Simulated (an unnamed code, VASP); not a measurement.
# SiC (SiC (10-10), 3 units): VASP beside the unnamed code

Wanted: the spread between two codes on one cell, functional and k mesh. The cell is taken from a series of runs on this material, whose earlier steps may have relaxed, scaled, displaced or heated it; both programs get it as it stands.

Program: the unnamed code. Level of theory: plane waves, with VASP 6.6.1 beside it; r2SCAN. Results are calculated unless marked as measured.

### Step 1. The structure

The cell holds 12 atoms: 6 Si and 6 C. Its edges and angles: a = 3.080 Å, b = 5.050 Å, c = 24.224 Å, α = 90.0°, β = 90.0°, γ = 90.0°. It derives from SiC (wurtzite SiC). Vacuum lies along c.

Structure file:

```
Si C
1.0
     3.08000    0.00000    0.00000
     0.00000    5.05000    0.00000
     0.00000    0.00000   24.22384
Si C
6 6
Cartesian
  0.0000 0.1185 9.2574
  1.5400 2.4836 9.8157
  1.5400 0.0150 11.6970
  0.0000 2.5400 12.5269
  0.0000 5.0086 14.4082
  1.5400 2.6435 14.9664
  0.0000 1.8386 9.1034
  1.5400 4.3701 9.8484
  1.5400 1.9054 11.6811
  0.0000 4.4304 12.5427
  0.0000 1.8451 14.3755
  1.5400 4.3636 15.1205
```

### Step 2. VASP: single point, r2SCAN

With cell and atoms fixed, the geometry can't cause a difference; cores, projectors, grids and the points listed under the comparison can.

Lines of VASP's logs that name or quote its potential files are left out.

File INCAR:

```
SYSTEM = SiC
PREC = Accurate
ENCUT = 580
EDIFF = 1E-06
NELM = 120
ISMEAR = 0
SIGMA = 0.01
LREAL = .FALSE.
ALGO = Normal
METAGGA = R2SCAN
LASPH = .TRUE.
NBANDS = 36
LORBIT = 11
LWAVE = .FALSE.
LCHARG = .FALSE.
ISIF = 2
LDIPOL = .TRUE.
IDIPOL = 3
DIPOL = 0.5 0.5 0.5
LVHAR = .TRUE.
GGA_COMPAT = .FALSE.
EFERMI = MIDGAP
NELMDL = -8
LMIXTAU = .TRUE.
KPAR = 4
```

File POSCAR:

```
SiC
1.0
    3.0800000000      0.0000000000      0.0000000000
    0.0000000000      5.0500000000      0.0000000000
    0.0000000000      0.0000000000     24.2238359019
Si C
6 6
Direct
    0.0000000000      0.0234714114      0.3821627753
    0.5000000000      0.4917990300      0.4052077098
    0.5000000000      0.0029673197      0.4828700249
    0.0000000000      0.5029673196      0.5171299666
    0.0000000000      0.9917990300      0.5947922818
    0.5000000000      0.5234714114      0.6178372162
    0.0000000000      0.3640845023      0.3758023637
    0.5000000000      0.8653647348      0.4065570732
    0.5000000000      0.3773130019      0.4822164692
    0.0000000000      0.8773130019      0.5177835224
    0.0000000000      0.3653647347      0.5934429183
    0.5000000000      0.8640845024      0.6241976278
```

File KPOINTS:

```
Automatic mesh
0
Gamma
8 6 1
0 0 0
```

The projector-augmented-wave data sets are Si and C (PBE family, release 64).

Run with:

```console
> mpirun -np 4 vasp_std
```

Numbers of over 12 decimals in the logs are rounded to 6 here.

What it wrote:

```text
[banner, memory and clock lines left out]
running    4 mpi-ranks, on    1 nodes
 distrk:  each k-point on    1 cores,    4 groups
 distr:  one band on    1 cores,    1 groups

 POSCAR found type information on POSCAR SiC
 POSCAR found :  2 types and      12 ions
|                                                                             |
|               ----> ADVICE to this user running VASP <----                  |
|                                                                             |
|     You enforced a specific xc type in the INCAR file but a different       |
|     [... a line on the potential file left out ...]
|     I HOPE YOU KNOW WHAT YOU ARE DOING!                                     |
|                                                                             |

 LDA part: xc-table for (None), standard interpolation
 POSCAR, INCAR and KPOINTS ok, starting setup
 FFT: planning ... GRIDC
 FFT: planning ... GRID_SOFT
 FFT: planning ... GRID
 WAVECAR not read
 entering main loop
       N       E                     dE             d eps       ncg     rms          rms(c)
DAV:   1     0.304244945129E+03    0.30424E+03   -0.19434E+04  1440   0.115E+03
DAV:   2    -0.821101073889E+02   -0.38636E+03   -0.36555E+03  2044   0.236E+02
DAV:   3    -0.129365848274E+03   -0.47256E+02   -0.46505E+02  1844   0.818E+01
DAV:   4    -0.131599899122E+03   -0.22341E+01   -0.22264E+01  1920   0.208E+01
DAV:   5    -0.131698904706E+03   -0.99006E-01   -0.98927E-01  2012   0.413E+00
DAV:   6    -0.131703741912E+03   -0.48372E-02   -0.48362E-02  2024   0.882E-01
DAV:   7    -0.131703940420E+03   -0.19851E-03   -0.19849E-03  2084   0.163E-01
DAV:   8    -0.131703948335E+03   -0.79153E-05   -0.79150E-05  1968   0.296E-02    0.235E+01
DAV:   9    -0.117976972942E+03    0.13727E+02   -0.36121E+01  1712   0.236E+01    0.128E+01
DAV:  10    -0.114733812439E+03    0.32432E+01   -0.27623E+00  1896   0.787E+00    0.542E+00
DAV:  11    -0.118470617954E+03   -0.37368E+01   -0.12742E+00  1812   0.624E+00    0.341E+00
DAV:  12    -0.116995428514E+03    0.14752E+01   -0.32516E-01  1784   0.340E+00    0.152E+00
DAV:  13    -0.116423417194E+03    0.57201E+00   -0.59016E-02  1792   0.175E+00    0.924E-01
DAV:  14    -0.114764765582E+03    0.16587E+01   -0.10033E-01  1724   0.199E+00    0.201E-01
[...]
DAV:  59    -0.110924964975E+03   -0.15073E-02   -0.94549E-04  1440   0.257E-01    0.493E-02
DAV:  60    -0.110924961937E+03    0.30388E-05   -0.11221E-05  1864   0.236E-02    0.490E-02
DAV:  61    -0.110924874554E+03    0.87382E-04   -0.32209E-06  1444   0.163E-02    0.496E-02
DAV:  62    -0.110924817301E+03    0.57254E-04   -0.34105E-06  1372   0.141E-02    0.509E-02
DAV:  63    -0.110922906053E+03    0.19112E-02   -0.14101E-03  1440   0.320E-01    0.502E-02
DAV:  64    -0.110920793547E+03    0.21125E-02   -0.29192E-03  1440   0.335E-01    0.479E-02
DAV:  65    -0.110921175637E+03   -0.38209E-03   -0.57729E-04  1440   0.180E-01    0.502E-02
DAV:  66    -0.110921175866E+03   -0.22916E-06   -0.62087E-06  1812   0.112E-02
   1 F= -.11092118E+03 E0= -.11092118E+03  d E =0.000000E+00
```

OUTCAR, selected parts (step 2):

```text
ion  position               nearest neighbor table
   1  0.000  0.023  0.382-   7 1.73   8 1.83   8 1.83   2 2.88   2 2.88   3 2.89   3 2.89   2 3.15
                             2 3.15
   2  0.500  0.492  0.405-   7 1.82   7 1.82   8 1.89   9 1.95   1 2.88   1 2.88   3 3.10   4 3.12
                             4 3.12   1 3.15   1 3.15
   3  0.500  0.003  0.483-  10 1.87  10 1.87   9 1.89   8 1.97   1 2.89   1 2.89   4 3.07   4 3.07
                             4 3.07   4 3.07   2 3.10   5 3.12   5 3.12
   4  0.000  0.503  0.517-   9 1.87   9 1.87  10 1.89  11 1.97   6 2.89   6 2.89   3 3.07   3 3.07
                             3 3.07   3 3.07   5 3.10   2 3.12   2 3.12
   5  0.000  0.992  0.595-  12 1.82  12 1.82  11 1.89  10 1.95   6 2.88   6 2.88   4 3.10   3 3.12
                             3 3.12   6 3.15   6 3.15
   6  0.500  0.523  0.618-  12 1.73  11 1.83  11 1.83   5 2.88   5 2.88   4 2.89   4 2.89   5 3.15
                             5 3.15
   7  0.000  0.364  0.376-   1 1.73   2 1.82   2 1.82
   8  0.500  0.865  0.407-   1 1.83   1 1.83   2 1.89   3 1.97
   9  0.500  0.377  0.482-   4 1.87   4 1.87   3 1.89   2 1.95
  10  0.000  0.877  0.518-   3 1.87   3 1.87   4 1.89   5 1.95
  11  0.000  0.365  0.593-   6 1.83   6 1.83   5 1.89   4 1.97
  12  0.500  0.864  0.624-   6 1.73   5 1.82   5 1.82

  LATTYP: Found a simple orthorhombic cell.
 ALAT       =     3.0800000000
 B/A-ratio  =     1.6396103896
 C/A-ratio  =     7.8648817863

 Subroutine GETGRP returns: Found  4 space group operations
 (whereof  2 operations were pure point group operations)

The static configuration has the point symmetry C_1h.
 The point group associated with its full space group is C_2v.

 Found     20 irreducible k-points:

   k-points           NKPTS =     20   k-points in BZ     NKDIM =     20   number of bands    NBANDS=     36

   dimension x,y,z NGX =    24 NGY =   40 NGZ =  192
   dimension x,y,z NGXF=    48 NGYF=   80 NGZF=  384

   ENCUT  =  580.0 eV  42.63 Ry    6.53 a.u.   6.05  9.92 47.57*2*pi/ulx,y,z

   NELECT =      48.0000    total number of electrons

 k-points in reciprocal lattice and weights: Automatic mesh
   0.00000000  0.00000000  0.00000000       0.021
   0.12500000  0.00000000  0.00000000       0.042
   0.25000000  0.00000000  0.00000000       0.042
   0.37500000  0.00000000  0.00000000       0.042
   0.50000000  0.00000000  0.00000000       0.021
   0.00000000  0.16666667  0.00000000       0.042
   0.12500000  0.16666667  0.00000000       0.083
   0.25000000  0.16666667  0.00000000       0.083
   0.37500000  0.16666667  0.00000000       0.083
[...]
0.37500000  0.50000000  0.00000000       0.042
   0.50000000  0.50000000  0.00000000       0.021

 dipolmoment           0.000000      0.000000      0.000005 electrons x Angstroem

 average (electrostatic) potential at core
       1 -92.8486       2 -92.3335       3 -92.8372       4 -92.8372       5 -92.3335
       6 -92.8485       7 -55.5217       8 -56.5732       9 -56.0211      10 -56.0210
      11 -56.5732      12 -55.5216

 E-fermi :  -0.1751

 k-point     1 :       0.0000    0.0000    0.0000
  band No.  band energies     occupation
    ...
     20      -2.1174      2.00000
     21      -1.8422      2.00000
     22      -1.7570      2.00000
     23      -1.4630      2.00000
     24      -1.0162      2.00000
     25       1.6844      0.00000
     26       1.9473      0.00000
     27       2.4483      0.00000
     28       3.0954      0.00000
     29       3.8822      0.00000
    ...

 k-point     2 :       0.1250    0.0000    0.0000
  band No.  band energies     occupation
    ...
     20      -2.5187      2.00000
     21      -2.3042      2.00000
     22      -1.9993      2.00000
     23      -1.7075      2.00000
     24      -0.9953      2.00000
     25       1.8943      0.00000
     26       2.2460      0.00000
     27       2.7910      0.00000
     28       3.4490      0.00000
     29       4.6024      0.00000
    ...

 k-point     3 :       0.2500    0.0000    0.0000
  band No.  band energies     occupation
    ...
     20      -3.2889      2.00000
     21      -2.6939      2.00000
     22      -2.4535      2.00000
     23      -1.6251      2.00000
     24      -1.4065      2.00000
     25       1.8242      0.00000
     26       1.9196      0.00000
     27       2.5346      0.00000
     28       3.9985      0.00000
     29       4.5408      0.00000
    ...

  Total        4.0416891      3.2855269     -0.1129988      0.0000000      0.0000000      0.0000000
  in kB       17.1865408     13.9711001     -0.4805068      0.0000000      0.0000000      0.0000000
  external PRESSURE =      10.2257113 kB  Pullay stress =       0.0000000 kB

  energy-cutoff  :      580.00
  volume of cell :      376.78
      direct lattice vectors                 reciprocal lattice vectors
     3.080000000  0.000000000  0.000000000     0.324675325  0.000000000  0.000000000
     0.000000000  5.050000000  0.000000000     0.000000000  0.198019802  0.000000000
     0.000000000  0.000000000 24.223835902     0.000000000  0.000000000  0.041281653

 POSITION                                       TOTAL-FORCE (eV/Angst)
 -----------------------------------------------------------------------------------
      0.00000      0.11853      9.25745         0.000000     -0.002237      0.021604
      1.54000      2.48359      9.81569         0.000000      0.008073     -0.016975
      1.54000      0.01498     11.69696         0.000000      0.000445      0.001463
      0.00000      2.53998     12.52687         0.000000      0.000445     -0.001463
      0.00000      5.00859     14.40815         0.000000      0.008073      0.016975
      1.54000      2.64353     14.96639         0.000000     -0.002237     -0.021604
      0.00000      1.83863      9.10337         0.000000      0.005035      0.008354
      1.54000      4.37009      9.84837         0.000000     -0.010162     -0.008033
      1.54000      1.90543     11.68113         0.000000     -0.001154      0.002287
      0.00000      4.43043     12.54270         0.000000     -0.001154     -0.002287
      0.00000      1.84509     14.37546         0.000000     -0.010162      0.008033
      1.54000      4.36363     15.12046         0.000000      0.005035     -0.008354
 -----------------------------------------------------------------------------------
    total drift:                                0.000000      0.000019      0.000585

  FREE ENERGIE OF THE ION-ELECTRON SYSTEM (eV)
  ---------------------------------------------------
  free  energy   TOTEN  =      -110.9211758657 eV

  energy  without entropy=     -110.9211758657  energy(sigma->0) =     -110.92117587

 vacuum level on the upper side and lower side of the slab         4.561         4.561

 total charge
# of ion       s       p       d       tot
------------------------------------------
    1        0.745   0.998   0.000   1.743
    2        0.702   0.982   0.000   1.684
    3        0.708   0.964   0.000   1.671
    4        0.708   0.964   0.000   1.671
    5        0.702   0.982   0.000   1.684
    6        0.745   0.998   0.000   1.743
    7        0.869   1.691   0.000   2.560
    8        0.859   1.703   0.000   2.561
    9        0.854   1.700   0.000   2.554
   10        0.854   1.700   0.000   2.554
   11        0.859   1.703   0.000   2.561
   12        0.869   1.691   0.000   2.560
--------------------------------------------------
tot          9.471  16.075   0.000  25.546

[... 3 further parts left out ...]
```

[end of part 1 of 2]

[Lines on the potential files, build, host, timing and source positions are cut from VASP's logs without a mark.]

[Logs are printed without paths, hosts, clocks, repeated set-up lines and the standing remarks that a program may print on its own settings, such as how far it seeks lower states.]

[Hosts, paths, dates, database ids (printed as entryN), source tags and the programs' standing remarks are cut or masked in the printed files.]

[VASP runs that did not converge can be left out without a line of their own.]
